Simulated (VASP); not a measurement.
```
AlNi3
1.0
    3.64140     0.00000     0.00000
    0.00000     3.64140     0.00000
    0.00000     0.00000     3.64140
Al Ni
1 3
Cartesian
  0.00000   0.00000   0.00000
  0.00000   1.82070   1.82070
  1.82070   0.00000   1.82070
  1.82070   1.82070   0.00000
```
Starting moments (μB, in the order of the record's atoms Al Ni Ni Ni): 0.0 0.5 0.5 0.5.

The base run (VASP): PBE GGA, plane waves, VASP's PBE PAW potentials (set 64). Settings: 400 eV cut-off, 8×8×8 Γ-centred mesh, first-order Methfessel-Paxton smearing of 0.10 eV, potentials Al Ni.

The base run took about 70 core-seconds. The timings are rough (shared machines, no repeats); factors under 2 mean little.

Pressures at a finite cut-off, here 400 eV, hold a Pulay part. The rows that change only ENCUT show how far the pressure moves with the cut-off.

```json
[
 {"setting": "base run", "cost over the base run": "reference", "electronic steps": "15", "bands": "21", "pressure (GPa)": "-10.03"},
 {"setting": "ENCUT = 520, POTCAR Al_GW Ni (PBE.64 set)", "cost over the base run": "within a factor of 2", "electronic steps": "14", "bands": "21", "pressure (GPa)": "-9.54"},
 {"setting": "ENCUT = 520", "cost over the base run": "within a factor of 2", "electronic steps": "14", "bands": "21", "pressure (GPa)": "-9.48"},
 {"setting": "ENCUT = 520, POTCAR Al Ni_pv (PBE.64 set)", "cost over the base run": "within a factor of 2", "electronic steps": "14", "bands": "31", "pressure (GPa)": "-11.36"},
 {"setting": "ENCUT = 800", "cost over the base run": "about 3 times", "electronic steps": "15", "bands": "21", "pressure (GPa)": "-9.60"},
 {"setting": "ENCUT = 800, POTCAR Al_sv_GW Ni (PBE.64 set)", "cost over the base run": "?", "electronic steps": "?", "bands": "?", "pressure (GPa)": "?"}
]
```

Task: Fill in the missing entries.

Result: 
- ENCUT = 800, POTCAR Al_sv_GW Ni (PBE.64 set), cost over the base run: about 5 times
- ENCUT = 800, POTCAR Al_sv_GW Ni (PBE.64 set), electronic steps: 20
- ENCUT = 800, POTCAR Al_sv_GW Ni (PBE.64 set), bands: 25
- ENCUT = 800, POTCAR Al_sv_GW Ni (PBE.64 set), pressure (GPa): -9.77

Left out are runs that failed, have no time on record or changed the cell.

The compound is Ni3Al in the L1_2 structure. The cell was not relaxed at this level.
